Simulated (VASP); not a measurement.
Method: PBE GGA, VASP's PBE PAW potentials (set 64) (plane waves; VASP 6.6.1).

The input files of a VASP run:

INCAR:
```
! general
SYSTEM =CuZn35O36
PREC   =Normal
ENCUT  =400
LREAL  =Auto
LASPH  =.TRUE.
ISYM   =0

! electronic loop
EDIFF  =1E-5
NELM   =100
NELMIN =4
ALGO   =Fast
LMAXMIX=4

! smearing
ISMEAR =0
SIGMA  =0.05

! functional
GGA    =PE

! spin
ISPIN  =2
MAGMOM =72*0.0139
NUPDOWN=1

! ions
IBRION =2
NSW    =120
ISIF   =2
EDIFFG =-0.03

! output
LWAVE  =.TRUE.
LCHARG =.FALSE.
LORBIT =10
```

### KPOINTS
```
Automatic mesh
0
G
 1 1 1
```

### POSCAR
```
CuZn35O36
1
    4.9323206973    -8.5430314063     0.0000000000
    4.9323206973     8.5430314063     0.0000000000
    0.0000000000     0.0000000000    10.5847754337
Zn O Cu
35 36 1
Direct
  0.2223454361   0.1111167167   0.2506825173
  0.1111735259   0.2221796070   0.0004115912
  0.2224985499   0.1113368164   0.7506059727
  0.1116009847   0.2224747970   0.5006250628
  0.2227285103   0.4446366818   0.2489724154
  0.1111145403   0.5556161235   0.0004691504
  0.2234041824   0.4450891586   0.7504982064
  0.1111088823   0.5556755410   0.5008150405
  0.2223218505   0.7777110339   0.2506320679
  0.1111241195   0.8888618399   0.0006959988
  0.2224720283   0.7777742686   0.7507737435
  0.1111855469   0.8887441443   0.5009540520
  0.5554324422   0.1110234089   0.2507718718
  0.4445630150   0.2223815815   0.0006478501
  0.5555343536   0.1111492968   0.7507793188
  0.4444958569   0.2227522767   0.5007513847
  0.5551067187   0.4446999995   0.2505227645
  0.4447268655   0.5556937628   0.9989844511
  0.5554454879   0.4448221335   0.7503142716
  0.5551154491   0.7767096187   0.2503876614
  0.4445229361   0.8888646663   0.0010565247
  0.5555078210   0.7774081617   0.7507050645
  0.4443050732   0.8882796825   0.5010806854
  0.8888952006   0.1109908506   0.2507709323
  0.7777467609   0.2222513625   0.0007268541
  0.8891682188   0.1112941131   0.7507220464
  0.7776827403   0.2221485631   0.5008607597
  0.8889106944   0.4446272556   0.2506911800
  0.7776375410   0.5554468693   0.0007459668
  0.8889806576   0.4445461929   0.7506499004
  0.7762186363   0.5553351791   0.5005728551
  0.8889116252   0.7776462599   0.2506987012
  0.7777530626   0.8888719684   0.0010330197
  0.8887028108   0.7775539799   0.7506867562
  0.7768661814   0.8876094580   0.5009516960
  0.2222314667   0.1109174993   0.4403839267
  0.1107849572   0.2216477400   0.1900884901
  0.2222566087   0.1109911456   0.9400849909
  0.1114286978   0.2226420428   0.6900277681
  0.2204333540   0.4437716714   0.4381463551
  0.1108518759   0.5557612947   0.1900980391
  0.2217008557   0.4441714829   0.9405042871
  0.1112744503   0.5554908655   0.6901253437
  0.2222962318   0.7777355788   0.4402959132
  0.1111410528   0.8888032696   0.1904635011
  0.2223684789   0.7779127063   0.9402411765
  0.1111999785   0.8889021986   0.6904118779
  0.5552491723   0.1107986842   0.4405758673
  0.4444281192   0.2220186896   0.1903880982
  0.5555311138   0.1110142460   0.9403210214
  0.4446453030   0.2222977509   0.6900626816
  0.5547232939   0.4439060647   0.4395349922
  0.4445184285   0.5555119501   0.1887982479
  0.5559881782   0.4440729560   0.9403193331
  0.4449179587   0.5559009146   0.6938068325
  0.5554561580   0.7783337949   0.4394348008
  0.4445088363   0.8888527102   0.1907226832
  0.5560367666   0.7786635402   0.9406482766
  0.4446328711   0.8890387253   0.6902542643
  0.8886634464   0.1105390111   0.4406678650
  0.7777479041   0.2222247258   0.1906684829
  0.8888625827   0.1110619348   0.9402937924
  0.7778670471   0.2222826590   0.6902470242
  0.8884343226   0.4445926688   0.4405619704
  0.7777158619   0.5555347894   0.1904597581
  0.8888807833   0.4444361581   0.9401488722
  0.7779008515   0.5554277771   0.6899492759
  0.8888861073   0.7775871573   0.4403460535
  0.7777551886   0.8888224024   0.1907063975
  0.8889360878   0.7777940736   0.9403148436
  0.7780045427   0.8891734750   0.6902474419
  0.4414047602   0.5546462756   0.4990531181
```

POTCAR, in this order: Zn O Cu (PBE.64 set). Program: vasp_gam.

Output

OSZICAR:
```
...
RMM:  63    -0.320112418720E+03   -0.52330E-01   -0.25346E-03  2135   0.102E-01    0.100E+01
RMM:  64    -0.320147566799E+03   -0.35148E-01   -0.50258E-03  2375   0.128E-01    0.101E+01
RMM:  65    -0.320114170830E+03    0.33396E-01   -0.36323E-03  2278   0.108E-01    0.979E+00
RMM:  66    -0.319937913050E+03    0.17626E+00   -0.57891E-01  2862   0.119E+00    0.284E+00
RMM:  67    -0.320001479239E+03   -0.63566E-01   -0.17114E-02  2697   0.258E-01    0.276E+00
RMM:  68    -0.320017237477E+03   -0.15758E-01   -0.10259E-02  2789   0.174E-01    0.248E+00
RMM:  69    -0.320030589577E+03   -0.13352E-01   -0.23840E-03  2189   0.850E-02    0.308E+00
RMM:  70    -0.320036546554E+03   -0.59570E-02   -0.12528E-03  2060   0.664E-02    0.368E+00
RMM:  71    -0.320211922357E+03   -0.17538E+00   -0.44673E-01  2866   0.112E+00    0.642E+00
RMM:  72    -0.320208629488E+03    0.32929E-02   -0.12827E-02  2647   0.194E-01    0.633E+00
RMM:  73    -0.320127942205E+03    0.80687E-01   -0.21306E-02  2827   0.217E-01    0.488E+00
RMM:  74    -0.320059791720E+03    0.68150E-01   -0.33105E-02  2835   0.318E-01    0.311E+00
RMM:  75    -0.320052500613E+03    0.72911E-02   -0.10995E-02  2723   0.197E-01    0.265E+00
RMM:  76    -0.320032361665E+03    0.20139E-01   -0.66567E-03  2647   0.132E-01    0.250E+00
RMM:  77    -0.320034176146E+03   -0.18145E-02   -0.16178E-04  1330   0.235E-02    0.250E+00
RMM:  78    -0.320033225572E+03    0.95057E-03   -0.93149E-05  1332   0.204E-02    0.248E+00
RMM:  79    -0.320038795447E+03   -0.55699E-02   -0.59008E-04  1896   0.453E-02    0.255E+00
RMM:  80    -0.320087818566E+03   -0.49023E-01   -0.31227E-02  2836   0.333E-01    0.332E+00
RMM:  81    -0.320102157572E+03   -0.14339E-01   -0.70251E-02  2854   0.516E-01    0.412E+00
RMM:  82    -0.320110281521E+03   -0.81239E-02   -0.36243E-03  2518   0.107E-01    0.433E+00
RMM:  83    -0.320126590069E+03   -0.16309E-01   -0.45432E-03  2644   0.126E-01    0.478E+00
RMM:  84    -0.320130590414E+03   -0.40003E-02   -0.14000E-03  2221   0.629E-02    0.488E+00
RMM:  85    -0.320126682257E+03    0.39082E-02   -0.13488E-03  2430   0.697E-02    0.476E+00
RMM:  86    -0.320107358096E+03    0.19324E-01   -0.57969E-03  2720   0.147E-01    0.426E+00
RMM:  87    -0.320103855721E+03    0.35024E-02   -0.21796E-04  1521   0.265E-02    0.421E+00
RMM:  88    -0.320131142879E+03   -0.27287E-01   -0.37601E-03  2423   0.109E-01    0.466E+00
RMM:  89    -0.320137773782E+03   -0.66309E-02   -0.51518E-04  1926   0.430E-02    0.479E+00
RMM:  90    -0.320140870420E+03   -0.30966E-02   -0.16555E-04  1584   0.280E-02    0.488E+00
RMM:  91    -0.320255222801E+03   -0.11435E+00   -0.13548E-01  2850   0.765E-01    0.719E+00
RMM:  92    -0.320230388620E+03    0.24834E-01   -0.75634E-03  2725   0.152E-01    0.681E+00
RMM:  93    -0.320216181402E+03    0.14207E-01   -0.10399E-02  2774   0.180E-01    0.642E+00
RMM:  94    -0.320170351950E+03    0.45829E-01   -0.22219E-02  2821   0.311E-01    0.524E+00
RMM:  95    -0.320127404763E+03    0.42947E-01   -0.13484E-02  2703   0.221E-01    0.416E+00
RMM:  96    -0.320067794502E+03    0.59610E-01   -0.10965E-01  2853   0.558E-01    0.164E+00
RMM:  97    -0.320065568983E+03    0.22255E-02   -0.50576E-03  2550   0.116E-01    0.126E+00
RMM:  98    -0.320061476452E+03    0.40925E-02   -0.32503E-03  2415   0.101E-01    0.860E-01
RMM:  99    -0.320058882313E+03    0.25941E-02   -0.31267E-03  2528   0.995E-02    0.489E-01
RMM: 100    -0.320057702487E+03    0.11798E-02   -0.22163E-03  2291   0.810E-02
   1 F= -.32005770E+03 E0= -.32004379E+03  d E =-.320058E+03  mag=     1.0000
       N       E                     dE             d eps       ncg     rms          rms(c)
DAV:   1    -0.320056706143E+03    0.21762E-02   -0.20478E-01  2160   0.138E+00    0.463E-01
RMM:   2    -0.320061059713E+03   -0.43536E-02   -0.23594E-02  1624   0.402E-01    0.102E+00
RMM:   3    -0.320060826078E+03    0.23364E-03   -0.66191E-03  1983   0.157E-01    0.111E+00
RMM:   4    -0.320052466756E+03    0.83593E-02   -0.35714E-03  1714   0.148E-01    0.643E-01
RMM:   5    -0.320055854454E+03   -0.33877E-02   -0.23612E-03  1724   0.755E-02    0.787E-01
RMM:   6    -0.320056466192E+03   -0.61174E-03   -0.40843E-04  1534   0.515E-02    0.585E-01
RMM:   7    -0.320056894563E+03   -0.42837E-03   -0.18404E-04  1404   0.294E-02    0.586E-01
RMM:   8    -0.320057373386E+03   -0.47882E-03   -0.92169E-05  1258   0.259E-02    0.488E-01
RMM:   9    -0.320057653468E+03   -0.28008E-03   -0.95186E-04  1962   0.602E-02    0.194E-01
RMM:  10    -0.320057844992E+03   -0.19152E-03   -0.10516E-04  1366   0.302E-02    0.208E-01
RMM:  11    -0.320057719450E+03    0.12554E-03   -0.26477E-04  1602   0.355E-02    0.362E-01
RMM:  12    -0.320057556173E+03    0.16328E-03   -0.27699E-05  1013   0.164E-02    0.392E-01
RMM:  13    -0.320057638527E+03   -0.82354E-04   -0.49218E-04  1840   0.459E-02    0.118E-01
RMM:  14    -0.320057818251E+03   -0.17972E-03   -0.21261E-04  1692   0.296E-02    0.938E-02
RMM:  15    -0.320057822098E+03   -0.38471E-05   -0.44054E-05  1091   0.175E-02
   2 F= -.32005782E+03 E0= -.32004384E+03  d E =-.119611E-03  mag=     1.0000
       N       E                     dE             d eps       ncg     rms          rms(c)
DAV:   1    -0.320057818429E+03   -0.17772E-06   -0.19907E-04  1848   0.325E-02    0.404E-02
RMM:   2    -0.320057825549E+03   -0.71200E-05   -0.27582E-05  1007   0.121E-02    0.514E-02
RMM:   3    -0.320057819536E+03    0.60122E-05   -0.64689E-06   896   0.744E-03    0.497E-02
RMM:   4    -0.320057820091E+03   -0.55453E-06   -0.36200E-06   845   0.434E-03
   3 F= -.32005782E+03 E0= -.32004381E+03  d E =-.117604E-03  mag=     1.0000
       N       E                     dE             d eps       ncg     rms          rms(c)
DAV:   1    -0.320057788404E+03    0.31133E-04   -0.19358E-01  1736   0.794E-01    0.138E-01
RMM:   2    -0.320058426754E+03   -0.63835E-03   -0.37513E-03  1904   0.139E-01    0.359E-01
RMM:   3    -0.320057577694E+03    0.84906E-03   -0.67218E-04  1773   0.616E-02    0.185E-01
RMM:   4    -0.320057826518E+03   -0.24882E-03   -0.11761E-04  1240   0.228E-02    0.163E-01
RMM:   5    -0.320057943867E+03   -0.11735E-03   -0.12105E-04  1274   0.214E-02    0.266E-01
RMM:   6    -0.320057905386E+03    0.38481E-04   -0.52404E-05  1138   0.148E-02    0.317E-01
RMM:   7    -0.320057888186E+03    0.17201E-04   -0.17714E-05   987   0.114E-02    0.291E-01
RMM:   8    -0.320057889401E+03   -0.12148E-05   -0.16651E-05   982   0.920E-03
   4 F= -.32005789E+03 E0= -.32004380E+03  d E =-.693096E-04  mag=     1.0000
       N       E                     dE             d eps       ncg     rms          rms(c)
DAV:   1    -0.320057609933E+03    0.27825E-03   -0.21140E-01  1728   0.830E-01    0.343E-01
RMM:   2    -0.320062449274E+03   -0.48393E-02   -0.54579E-03  1900   0.170E-01    0.120E+00
RMM:   3    -0.320050902494E+03    0.11547E-01   -0.28669E-03  1697   0.151E-01    0.479E-01
RMM:   4    -0.320056751907E+03   -0.58494E-02   -0.68913E-04  1656   0.521E-02    0.560E-01
RMM:   5    -0.320057554322E+03   -0.80242E-03   -0.19670E-04  1373   0.371E-02    0.420E-01
RMM:   6    -0.320057826503E+03   -0.27218E-03   -0.89916E-05  1243   0.223E-02    0.346E-01
RMM:   7    -0.320057954428E+03   -0.12793E-03   -0.21837E-05  1014   0.137E-02    0.338E-01
RMM:   8    -0.320057972821E+03   -0.18392E-04   -0.15284E-05   969   0.101E-02    0.375E-01
RMM:   9    -0.320057900454E+03    0.72367E-04   -0.14500E-05   958   0.817E-03    0.353E-01
RMM:  10    -0.320057816551E+03    0.83903E-04   -0.44147E-04  1716   0.397E-02    0.119E-01
RMM:  11    -0.320058053721E+03   -0.23717E-03   -0.10606E-04  1379   0.263E-02    0.148E-01
RMM:  12    -0.320058042068E+03    0.11652E-04   -0.90004E-05  1310   0.213E-02    0.255E-01
RMM:  13    -0.320058025046E+03    0.17023E-04   -0.12888E-04  1293   0.223E-02    0.725E-02
RMM:  14    -0.320058099921E+03   -0.74875E-04   -0.59801E-05  1215   0.170E-02    0.229E-02
RMM:  15    -0.320058110806E+03   -0.10885E-04   -0.76879E-06   924   0.101E-02    0.114E-02
RMM:  16    -0.320058112234E+03   -0.14281E-05   -0.33342E-06   894   0.543E-03
   5 F= -.32005811E+03 E0= -.32004407E+03  d E =-.292143E-03  mag=     1.0000
```

OUTCAR:
```
------------------------ aborting loop because EDIFF is reached ----------------------------------------
  FORCE on cell =-STRESS in cart. coord.  units (eV):
  Direction    XX          YY          ZZ          XY          YZ          ZX
  --------------------------------------------------------------------------------------
  Total      -22.7788450    -22.1349439    -24.7217210      0.0991625     -0.0546338      0.0930591
  in kB      -40.9135655    -39.7570411    -44.4032061      0.1781079     -0.0981290      0.1671454
  external PRESSURE =     -41.6912709 kB  Pullay stress =       0.0000000 kB
  volume of cell :      892.02
      direct lattice vectors                 reciprocal lattice vectors
     4.932320697 -8.543031406  0.000000000     0.101372159 -0.058527234  0.000000000
     4.932320697  8.543031406  0.000000000     0.101372159  0.058527234  0.000000000
     0.000000000  0.000000000 10.584775434     0.000000000  0.000000000  0.094475316
  FREE ENERGIE OF THE ION-ELECTRON SYSTEM (eV)
  ---------------------------------------------------
  free  energy   TOTEN  =      -320.0581122341 eV

  energy  without entropy=     -320.0300377211  energy(sigma->0) =     -320.04407498

 total charge

# of ion       s       p       d       tot
------------------------------------------
    1        0.441   0.456   9.893  10.790
    2        0.441   0.456   9.893  10.790
    3        0.440   0.455   9.892  10.788
    4        0.442   0.457   9.889  10.787
    5        0.441   0.459   9.892  10.792
    6        0.441   0.457   9.893  10.790
    7        0.442   0.457   9.891  10.790
    8        0.442   0.456   9.888  10.786
    9        0.441   0.456   9.893  10.789
   10        0.441   0.456   9.892  10.789
   11        0.440   0.455   9.892  10.788
   12        0.440   0.455   9.892  10.787
   13        0.440   0.455   9.892  10.788
   14        0.441   0.456   9.893  10.790
   15        0.441   0.456   9.893  10.790
   16        0.442   0.457   9.889  10.787
   17        0.441   0.458   9.891  10.790
   18        0.441   0.456   9.893  10.789
   19        0.442   0.458   9.892  10.792
   20        0.440   0.457   9.891  10.788
   21        0.441   0.456   9.893  10.790
   22        0.442   0.458   9.892  10.792
   23        0.441   0.456   9.889  10.786
   24        0.441   0.456   9.892  10.788
   25        0.440   0.455   9.892  10.788
   26        0.441   0.456   9.892  10.789
   27        0.440   0.454   9.891  10.785
   28        0.441   0.456   9.892  10.789
   29        0.441   0.456   9.892  10.789
   30        0.441   0.456   9.892  10.789
   31        0.442   0.456   9.888  10.786
   32        0.441   0.456   9.893  10.790
   33        0.441   0.456   9.893  10.789
   34        0.440   0.456   9.892  10.788
   35        0.442   0.456   9.888  10.785
   36        1.570   3.462   0.000   5.032
   37        1.570   3.462   0.000   5.032
   38        1.570   3.462   0.000   5.032
   39        1.570   3.461   0.000   5.032
   40        1.573   3.445   0.000   5.018
   41        1.570   3.462   0.000   5.032
   42        1.571   3.462   0.000   5.033
   43        1.570   3.461   0.000   5.032
   44        1.570   3.462   0.000   5.032
   45        1.570   3.462   0.000   5.033
   46        1.570   3.462   0.000   5.032
   47        1.570   3.462   0.000   5.032
   48        1.571   3.457   0.000   5.028
   49        1.570   3.462   0.000   5.032
   50        1.570   3.462   0.000   5.032
   51        1.570   3.462   0.000   5.032
   52        1.573   3.445   0.000   5.018
   53        1.571   3.462   0.000   5.032
   54        1.571   3.462   0.000   5.033
   55        1.572   3.453   0.000   5.025
   56        1.573   3.445   0.000   5.018
   57        1.570   3.462   0.000   5.032
   58        1.571   3.462   0.000   5.033
   59        1.570   3.462   0.000   5.032
   60        1.572   3.456   0.000   5.028
   61        1.570   3.462   0.000   5.032
   62        1.570   3.462   0.000   5.032
   63        1.570   3.462   0.000   5.033
   64        1.572   3.456   0.000   5.027
   65        1.570   3.461   0.000   5.032
   66        1.570   3.462   0.000   5.032
   67        1.570   3.461   0.000   5.032
   68        1.571   3.461   0.000   5.032
   69        1.570   3.462   0.000   5.032
   70        1.570   3.462   0.000   5.032
   71        1.570   3.461   0.000   5.032
   72        0.327   0.346   9.117   9.790
--------------------------------------------------
tot         72.309 140.861 355.322 568.491

 magnetization (x)

# of ion       s       p       d       tot
------------------------------------------
    1       -0.000  -0.000   0.000   0.000
    2       -0.000  -0.000   0.000   0.000
    3       -0.000  -0.000   0.000   0.000
    4       -0.001   0.000   0.007   0.006
    5       -0.000  -0.001   0.003   0.002
    6       -0.000  -0.000   0.000   0.000
    7       -0.000   0.001   0.003   0.003
    8       -0.001   0.000   0.007   0.006
    9       -0.000  -0.000   0.000   0.000
...
```
(Selected blocks of OUTCAR.)

### CONTCAR
```
CuZn35O36
   1.00000000000000
     4.9323206972999998   -8.5430314063000008    0.0000000000000000
     4.9323206972999998    8.5430314063000008    0.0000000000000000
     0.0000000000000000    0.0000000000000000   10.5847754337000008
  Zn              O               Cu
    35    36     1
Direct
     0.2222053509594998    0.1110169460039172    0.2507022063497925
     0.1110893667150468    0.2220636963846000    0.0004407644981440
     0.2224135305869378    0.1113450192031683    0.7506458573288213
     0.1115840774536412    0.2225889031336217    0.5006238508172187
     0.2227737496295489    0.4446875796673598    0.2492270105516830
     0.1110592510753728    0.5556170641359208    0.0004290087101309
     0.2233151593149860    0.4449953300549829    0.7505438176448890
     0.1113505476216951    0.5556177104141372    0.5007694231544015
     0.2222705354352886    0.7778031363368915    0.2507631999778591
     0.1111294463532209    0.8888850279222996    0.0007795786025327
     0.2224187999712155    0.7777444450735442    0.7507393720285833
     0.1110157977922105    0.8887594738544883    0.5010128029705319
     0.5555202862906626    0.1110265985626396    0.2507764820606087
     0.4445203491131830    0.2222494158883612    0.0007778061058995
     0.5556584285652957    0.1111713441151277    0.7508446154692219
     0.4442965835667576    0.2227190488593862    0.5008288481108314
     0.5549293479685611    0.4447037340210251    0.2503882679130677
     0.4446509311836552    0.5556302743487894    0.9986562991713877
     0.5552450138871038    0.4449149598951481    0.7504159211895773
     0.5550740222580095    0.7767374349655810    0.2504619825681560
     0.4445180904213762    0.8889620902044987    0.0009936400662553
     0.5553915962170536    0.7772168920986063    0.7506996477294489
     0.4443518752617211    0.8881851878020832    0.5008985182547645
     0.8888272423290847    0.1109915823944197    0.2507877736744544
     0.7777764748713093    0.2222070063630333    0.0009183738386684
     0.8891280437651897    0.1112619588443909    0.7507691675208561
     0.7776382662775261    0.2220065151798156    0.5009565284823783
     0.8888255748504411    0.4444626235190748    0.2507267302440825
     0.7777501742539416    0.5555153635453320    0.0008506258200579
     0.8889758630343234    0.4444486905978943    0.7507443587090712
     0.7761699944509962    0.5553950885015115    0.5006494383880415
     0.8889772325287711    0.7778019315692858    0.2507346315971592
     0.7778954752314727    0.8889464121946316    0.0009531845770355
     0.8887720777357313    0.7776913524423428    0.7508240444526840
     0.7766386900008754    0.8876366116837775    0.5008385833741368
     0.2221361299574639    0.1110746525143144    0.4403197595206652
     0.1109618398102939    0.2218986454745363    0.1902419642152829
     0.2223010952824458    0.1110252613282035    0.9401150507607091
     0.1112271225656172    0.2224145262704779    0.6899170710607420
     0.2208444732024661    0.4437748098995344    0.4382211445148446
     0.1108899124544141    0.5555675655912755    0.1902015746488984
     0.2216255943582029    0.4441235669876355    0.9404421210269817
     0.1111431701574704    0.5554962408308867    0.6900261330273778
     0.2221226860318235    0.7775690471106562    0.4403820565364023
     0.1111111884210939    0.8888433675861952    0.1903800632452766
     0.2223205526094477    0.7778675083606025    0.9402333033300759
     0.1111388355670818    0.8888588425989258    0.6904288455354778
     0.5552269887715504    0.1109810046548421    0.4405742040086333
     0.4443851152027580    0.2221387381952223    0.1904358460105217
     0.5556288163031959    0.1111273277344341    0.9403118875402875
     0.4446815888984368    0.2221937278590949    0.6901330903715340
     0.5547555267843430    0.4440140108867019    0.4393837651992079
     0.4443659398019580    0.5553843999673828    0.1885942210285113
     0.5559764689052945    0.4440777299046652    0.9403592225420395
     0.4450347706453558    0.5560155200431866    0.6934150897862127
     0.5553195228288232    0.7779832507286599    0.4394235954853547
     0.4444141243207574    0.8888351442201174    0.1905738878039371
     0.5560770630317956    0.7786097413515707    0.9406300922593436
     0.4446668669251435    0.8891381485513776    0.6903234333781195
     0.8889933222675023    0.1107106688264725    0.4406517338744986
     0.7778522697951344    0.2222395571101387    0.1905807360217872
     0.8888748113449365    0.1111191487676526    0.9401983971877909
     0.7778794141639048    0.2222482972772671    0.6903176976179305
     0.8886949977076397    0.4447426169164850    0.4405507186141915
     0.7776273423221123    0.5554885890967607    0.1905549701488221
     0.8888480685862220    0.4443912004714670    0.9401765908216262
     0.7779516271728799    0.5555474301146565    0.6899285373379083
     0.8886481989992127    0.7775159380925988    0.4404109473824447
     0.7778398115266157    0.8888051505480075    0.1906450102797875
     0.8889353350676241    0.7777463209719006    0.9402454428145003
     0.7780480007517684    0.8891356669796108    0.6901612594870030
     0.4422661607855529    0.5548941865947685    0.4989901733228201
```

At this cut-off the stress carries a Pulay error, which pulls relaxed volumes low. The supercell is sampled at Γ alone, which is coarse: total energies, pressure and levels can be off, energies of defects by several tenths of an eV.

The cell is a supercell with a defect, built from ZnO (wurtzite): Cu_Zn.
